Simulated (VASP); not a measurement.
Data:

```
Ta
1.0
   -1.59334     1.59334     1.65973
    1.59334    -1.59334     1.65973
    1.59334     1.59334    -1.65973
Ta
1
Cartesian
  0.00000   0.00000   0.00000
```

These are PBE GGA, VASP's PBE PAW potentials (set 64) (plane waves; VASP) values and carry that method's errors. Settings: 480 eV cut-off, 14×14×14 Γ-centred mesh, first-order Methfessel-Paxton smearing of 0.10 eV, potentials Ta_pv.

**Question.** Give the stress tensor in GPa (positive for a compressed cell).

**Answer.** 
```
21.55   0.00   0.00
 0.00  21.55   0.00
 0.00   0.00  15.21
```
The pressure is its mean diagonal, 19.44 GPa.

The compound is Ta in the bcc structure. This cell was strained or had an atom moved on purpose.
